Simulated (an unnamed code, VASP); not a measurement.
# Hf2CF2: VASP beside the unnamed code, part 2 of 3

Aim: how closely do two programs agree when they are given the same cell, functional and k mesh? The cell is taken from a series of runs on this material, whose earlier steps may have relaxed, scaled, displaced or heated it; both programs get it as it stands.

VASP 6.6.1 and the unnamed code.

So far: The structure; the unnamed code: zone-centre phonons, PBEsol.

## Step 3: VASP: zone-centre phonons, PBEsol

Level of this step: PBEsol; plane waves and PAW (C, Hf_pv, F) (VASP).

The same cell, functional, mesh and smearing now go to VASP, with its own data sets.

Lines of VASP's logs that name or quote its potential files are left out.

File INCAR:

```
SYSTEM = Hf2CF2
PREC = Accurate
ENCUT = 600
EDIFF = 1E-08
NELM = 120
ISMEAR = 1
SIGMA = 0.2
LREAL = .FALSE.
ALGO = Normal
GGA = PS
NBANDS = 25
LASPH = .TRUE.
LORBIT = 11
LWAVE = .FALSE.
LCHARG = .FALSE.
ISIF = 2
IBRION = 8
GGA_COMPAT = .FALSE.
NELMDL = -8
KPAR = 2
```

File POSCAR:

```
Hf2CF2
1.0
    3.2346358140      0.0000000000      0.0000000000
   -1.6173179070      2.8012767870      0.0000000000
    0.0000000000      0.0000000000     33.2000000000
C Hf F
1 2 2
Direct
    0.0000000000      0.0000000000      0.3012048193
    0.3333333333      0.6666666667      0.3372488151
    0.6666666667      0.3333333333      0.2651608235
    0.6666666667      0.3333333333      0.3773774124
    0.3333333333      0.6666666667      0.2250322262
```

File KPOINTS:

```
Automatic mesh
0
Gamma
12 12 1
0 0 0
```

Potentials, in the order of the species: C, Hf_pv and F (PBE family, release 64).

On the command line:

```bash
$ mpirun -np 2 vasp_std
```

The program printed:

```text
[banner, memory and clock lines left out]
running    2 mpi-ranks, on    1 nodes
 distrk:  each k-point on    1 cores,    2 groups
 distr:  one band on    1 cores,    1 groups

 POSCAR found type information on POSCAR C HfF
 POSCAR found :  3 types and       5 ions
|                                                                             |
|               ----> ADVICE to this user running VASP <----                  |
|                                                                             |
|     You enforced a specific xc type in the INCAR file but a different       |
|     [... a line on the potential file left out ...]
|     I HOPE YOU KNOW WHAT YOU ARE DOING!                                     |
|                                                                             |

 LDA part: xc-table for (Slater+PW92), standard interpolation
 POSCAR, INCAR and KPOINTS ok, starting setup
 FFT: planning ... GRIDC
 FFT: planning ... GRID_SOFT
 FFT: planning ... GRID
 WAVECAR not read
 entering main loop
       N       E                     dE             d eps       ncg     rms          rms(c)
DAV:   1     0.298905392606E+03    0.29891E+03   -0.19832E+04  1190   0.133E+03
DAV:   2    -0.167244893001E+02   -0.31563E+03   -0.31010E+03  1281   0.298E+02
DAV:   3    -0.518766640751E+02   -0.35152E+02   -0.34984E+02  1195   0.966E+01
DAV:   4    -0.525394298451E+02   -0.66277E+00   -0.66077E+00  1292   0.150E+01
DAV:   5    -0.525504976037E+02   -0.11068E-01   -0.11060E-01  1220   0.187E+00
DAV:   6    -0.525508896307E+02   -0.39203E-03   -0.39195E-03  1308   0.350E-01
DAV:   7    -0.525509072792E+02   -0.17648E-04   -0.17646E-04  1228   0.670E-02
DAV:   8    -0.525509081678E+02   -0.88864E-06   -0.88857E-06  1308   0.154E-02    0.758E+01
DAV:   9    -0.460691100690E+02    0.64818E+01   -0.30419E+01  1063   0.269E+01    0.508E+01
DAV:  10    -0.459439466169E+02    0.12516E+00   -0.28616E+00  1323   0.110E+01    0.683E+00
DAV:  11    -0.458728304147E+02    0.71116E-01   -0.53924E-01  1231   0.414E+00    0.233E+00
DAV:  12    -0.458646930250E+02    0.81374E-02   -0.29641E-02  1314   0.113E+00    0.113E+00
DAV:  13    -0.458621765077E+02    0.25165E-02   -0.85480E-03  1323   0.561E-01    0.437E-01
DAV:  14    -0.458607958845E+02    0.13806E-02   -0.23321E-03  1292   0.242E-01    0.196E-01
[...]
DAV:  23    -0.458627464385E+02   -0.14964E-04   -0.39191E-07  1139   0.228E-03    0.863E-04
DAV:  24    -0.458627539831E+02   -0.75445E-05   -0.16889E-07  1059   0.155E-03    0.188E-03
DAV:  25    -0.458627567290E+02   -0.27459E-05   -0.63721E-08  1107   0.837E-04    0.571E-04
DAV:  26    -0.458627570796E+02   -0.35054E-06   -0.13073E-09   972   0.261E-04    0.788E-05
DAV:  27    -0.458627574648E+02   -0.38528E-06   -0.31571E-09   877   0.207E-04    0.459E-05
DAV:  28    -0.458627575169E+02   -0.52092E-07    0.87454E-11   931   0.842E-05    0.895E-05
DAV:  29    -0.458627575603E+02   -0.43406E-07    0.24093E-10   881   0.829E-05    0.212E-05
DAV:  30    -0.458627575655E+02   -0.51486E-08    0.57587E-10   889   0.284E-05
   1 F= -.45862758E+02 E0= -.45862237E+02  d E =-.156233E-02
 Linear response reoptimize wavefunctions to high precision
DAV:   1    -0.458627575730E+02   -0.75015E-08    0.61330E-10   829   0.305E-05
DAV:   2    -0.458627575731E+02   -0.11642E-09    0.63242E-10   763   0.958E-06
DAV:   3    -0.458627575730E+02    0.54570E-10    0.62989E-10   721   0.372E-06
 Linear response DOF=           6
 Linear response progress:
  Degree of freedom:   1/  6
       N       E                     dE             d eps       ncg     rms          rms(c)
RMM:   1    -0.121852615790E+00   -0.12185E+00    0.77931E-02  4637   0.141E+00
RMM:   2    -0.120173483271E+00    0.16791E-02   -0.80775E-03  3707   0.282E-01    0.749E-01
RMM:   3    -0.120405644408E+00   -0.23216E-03   -0.15070E-03  3428   0.133E-01    0.440E-01
RMM:   4    -0.121508902644E+00   -0.11033E-02   -0.12909E-03  3537   0.132E-01    0.356E-02
RMM:   5    -0.121245473635E+00    0.26343E-03   -0.61715E-05  3572   0.307E-02    0.183E-02
RMM:   6    -0.121157914588E+00    0.87559E-04   -0.11008E-05  3841   0.124E-02    0.530E-03
[...]
RMM:  13    -0.139879971460E+00   -0.52338E-06    0.85123E-08  1643   0.289E-04    0.474E-04
RMM:  14    -0.139880355810E+00   -0.38435E-06    0.12020E-07  1766   0.330E-04    0.421E-04
RMM:  15    -0.139880265814E+00    0.89996E-07   -0.24519E-08  1691   0.220E-04    0.333E-04
RMM:  16    -0.139880431716E+00   -0.16590E-06   -0.72598E-08  1831   0.238E-04    0.249E-04
RMM:  17    -0.139880246186E+00    0.18553E-06   -0.16239E-07  1778   0.171E-04    0.195E-04
RMM:  18    -0.139880161247E+00    0.84939E-07   -0.18034E-08  1811   0.999E-05    0.343E-05
RMM:  19    -0.139880141223E+00    0.20025E-07   -0.58379E-08  1823   0.648E-05    0.382E-05
RMM:  20    -0.139880167835E+00   -0.26612E-07   -0.52637E-09  1660   0.495E-05    0.176E-05
RMM:  21    -0.139880177755E+00   -0.99204E-08   -0.32308E-08  1758   0.503E-05    0.991E-06
 first order change of Fermi-energy  -0.51899E-04
 force on displaced ion       1 direction 3 :  -0.000   0.000 -16.546
 Linear response progress:
  Degree of freedom:   3/  6
       N       E                     dE             d eps       ncg     rms          rms(c)
RMM:   1    -0.210268732320E+00   -0.21027E+00    0.38127E+00  4377   0.959E+00
[...]
RMM:  19    -0.204757907094E+00   -0.73742E-08   -0.27724E-07  7060   0.104E-04    0.148E-06
RMM:  20    -0.204757910037E+00   -0.29426E-08   -0.16912E-07  6767   0.102E-04    0.102E-06
RMM:  21    -0.204757910690E+00   -0.65257E-09   -0.13670E-07  6439   0.101E-04    0.816E-07
RMM:  22    -0.204757913975E+00   -0.32855E-08   -0.83896E-08  6862   0.100E-04    0.105E-06
 first order change of Fermi-energy  -0.14237E-03
 force on displaced ion       2 direction 1 : -12.279   0.026  -0.005
 Linear response progress:
  Degree of freedom:   4/  6
       N       E                     dE             d eps       ncg     rms          rms(c)
RMM:   1    -0.294651184635E+00   -0.29465E+00    0.36069E+00  1126   0.955E+00
RMM:   2    -0.291286909183E+00    0.33643E-02   -0.49464E-02  1430   0.115E+00    0.762E-01
RMM:   3    -0.290982170187E+00    0.30474E-03   -0.24551E-03  1656   0.195E-01    0.549E-01
RMM:   4    -0.290644131183E+00    0.33804E-03   -0.79292E-04  1816   0.126E-01    0.246E-01
RMM:   5    -0.290513876012E+00    0.13026E-03   -0.93689E-06  1937   0.593E-02    0.398E-02
RMM:   6    -0.290548137550E+00   -0.34262E-04   -0.15813E-04  1784   0.313E-02    0.331E-02
RMM:   7    -0.290547048932E+00    0.10886E-05    0.25879E-05  1958   0.104E-02    0.224E-02
RMM:   8    -0.290568029915E+00   -0.20981E-04   -0.13360E-05  1881   0.794E-03    0.413E-03
RMM:   9    -0.290561840520E+00    0.61894E-05    0.32374E-05  1879   0.336E-03    0.354E-03
RMM:  10    -0.290575294691E+00   -0.13454E-04   -0.19984E-05  1847   0.556E-03    0.280E-03
[... 95 further cycles ...]
RMM: 106    -0.290581556322E+00    0.63020E-08    0.72425E-07  1477   0.846E-05    0.339E-07
RMM: 107    -0.290581563189E+00   -0.68669E-08    0.68918E-07  1473   0.845E-05    0.153E-07
RMM: 108    -0.290581556015E+00    0.71739E-08    0.73750E-07  1478   0.846E-05    0.316E-07
RMM: 109    -0.290581563979E+00   -0.79634E-08    0.67522E-07  1476   0.845E-05    0.126E-07
RMM: 110    -0.290581556520E+00    0.74589E-08    0.70132E-07  1478   0.846E-05    0.357E-07
RMM: 111    -0.290581560373E+00   -0.38534E-08    0.72275E-07  1474   0.845E-05    0.108E-07
RMM: 112    -0.290581556924E+00    0.34496E-08    0.71912E-07  1477   0.846E-05    0.311E-07
RMM: 113    -0.290581562287E+00   -0.53633E-08    0.70495E-07  1477   0.845E-05    0.154E-07
RMM: 114    -0.290581560268E+00    0.20187E-08    0.67523E-07  1477   0.846E-05    0.332E-07
RMM: 115    -0.290581561534E+00   -0.12660E-08    0.69326E-07  1474   0.845E-05    0.996E-08
 first order change of Fermi-energy   0.51809E+01
 force on displaced ion       2 direction 3 :  -0.000   0.000 -25.809
 Linear response progress:
  Degree of freedom:   5/  6
       N       E                     dE             d eps       ncg     rms          rms(c)
RMM:   1    -0.541226432548E+00   -0.54123E+00    0.50632E-01  7267   0.378E+00
RMM:   2    -0.521414656630E+00    0.19812E-01   -0.27662E-02  5422   0.964E-01    0.345E-01
RMM:   3    -0.522790693510E+00   -0.13760E-02   -0.14354E-03  6456   0.166E-01    0.258E-01
RMM:   4    -0.524638209842E+00   -0.18475E-02   -0.31053E-04  5977   0.989E-02    0.270E-02
RMM:   5    -0.524295318898E+00    0.34289E-03   -0.29367E-05  6200   0.235E-02    0.216E-02
RMM:   6    -0.524246007809E+00    0.49311E-04   -0.26928E-06  6699   0.718E-03    0.151E-02
RMM:   7    -0.524260880544E+00   -0.14873E-04   -0.14282E-07  6765   0.238E-03    0.511E-03
RMM:   8    -0.524268314194E+00   -0.74336E-05    0.42416E-09  6789   0.110E-03    0.780E-04
RMM:   9    -0.524270260629E+00   -0.19464E-05   -0.23561E-08  6832   0.382E-04    0.177E-04
RMM:  10    -0.524272152834E+00   -0.18922E-05   -0.76515E-08  6573   0.272E-04    0.584E-05
RMM:  11    -0.524272172788E+00   -0.19954E-07    0.33921E-08  7217   0.130E-04    0.224E-05
RMM:  12    -0.524272088651E+00    0.84137E-07    0.26799E-10  7005   0.103E-04    0.764E-06
RMM:  13    -0.524272150287E+00   -0.61636E-07   -0.56436E-09  6949   0.902E-05    0.501E-06
RMM:  14    -0.524272158640E+00   -0.83533E-08   -0.10530E-08  6421   0.867E-05    0.904E-07
 first order change of Fermi-energy   0.97775E-04
 force on displaced ion       4 direction 1 :  -3.023  -0.001   0.012
 Linear response progress:
  Degree of freedom:   6/  6
       N       E                     dE             d eps       ncg     rms          rms(c)
RMM:   1    -0.587584311719E+00   -0.58758E+00    0.49521E-01  1859   0.377E+00
RMM:   2    -0.565553519759E+00    0.22031E-01   -0.26139E-02  1433   0.950E-01    0.359E-01
RMM:   3    -0.566478673832E+00   -0.92515E-03   -0.14946E-03  1646   0.182E-01    0.283E-01
RMM:   4    -0.567560371177E+00   -0.10817E-02   -0.70667E-04  1588   0.121E-01    0.639E-02
RMM:   5    -0.567431627215E+00    0.12874E-03   -0.58366E-05  1637   0.383E-02    0.447E-02
RMM:   6    -0.567330814068E+00    0.10081E-03   -0.69665E-06  1674   0.104E-02    0.278E-02
RMM:   7    -0.567136387296E+00    0.19443E-03   -0.46957E-06  1690   0.120E-02    0.465E-03
RMM:   8    -0.567139662956E+00   -0.32757E-05   -0.35666E-06  1620   0.421E-03    0.201E-03
RMM:   9    -0.567101503946E+00    0.38159E-04   -0.54795E-06  1688   0.541E-03    0.218E-03
RMM:  10    -0.567070614819E+00    0.30889E-04   -0.33411E-06  1609   0.337E-03    0.901E-04
RMM:  11    -0.567053666419E+00    0.16948E-04   -0.33193E-06  1624   0.237E-03    0.796E-04
RMM:  12    -0.567039518800E+00    0.14148E-04   -0.28722E-06  1793   0.199E-03    0.538E-04
RMM:  13    -0.567038268298E+00    0.12505E-05   -0.23148E-06  1693   0.691E-04    0.190E-04
RMM:  14    -0.567036413454E+00    0.18548E-05   -0.26752E-06  1795   0.842E-04    0.106E-04
[...]
RMM:  22    -0.567034970643E+00    0.14560E-08   -0.24075E-06  1680   0.142E-04    0.228E-06
RMM:  23    -0.567034971382E+00   -0.73912E-09   -0.22966E-06  1589   0.134E-04    0.996E-07
RMM:  24    -0.567034970351E+00    0.10309E-08   -0.22391E-06  1659   0.134E-04    0.439E-07
RMM:  25    -0.567034971548E+00   -0.11970E-08   -0.22736E-06  1577   0.133E-04    0.217E-07
RMM:  26    -0.567034970671E+00    0.87760E-09   -0.24079E-06  1448   0.132E-04    0.245E-07
RMM:  27    -0.567034970845E+00   -0.17411E-09   -0.21765E-06  1553   0.132E-04    0.108E-07
RMM:  28    -0.567034970728E+00    0.11716E-09   -0.22493E-06  1442   0.132E-04    0.105E-07
RMM:  29    -0.567034970897E+00   -0.16911E-09   -0.23005E-06  1397   0.132E-04    0.534E-08
 first order change of Fermi-energy  -0.32191E+01
 force on displaced ion       4 direction 3 :  -0.000   0.000  -9.724
 Linear response finished
```

[end of part 2 of 3]

[Lines on the potential files, build, host, timing and source positions are cut from VASP's logs without a mark.]

[Logs are printed without paths, hosts, clocks, repeated set-up lines and the standing remarks that a program may print on its own settings, such as how far it seeks lower states.]

[Hosts, paths, dates, database ids (printed as entryN), source tags and the programs' standing remarks are cut or masked in the printed files.]

[VASP runs that did not converge can be left out without a line of their own.]
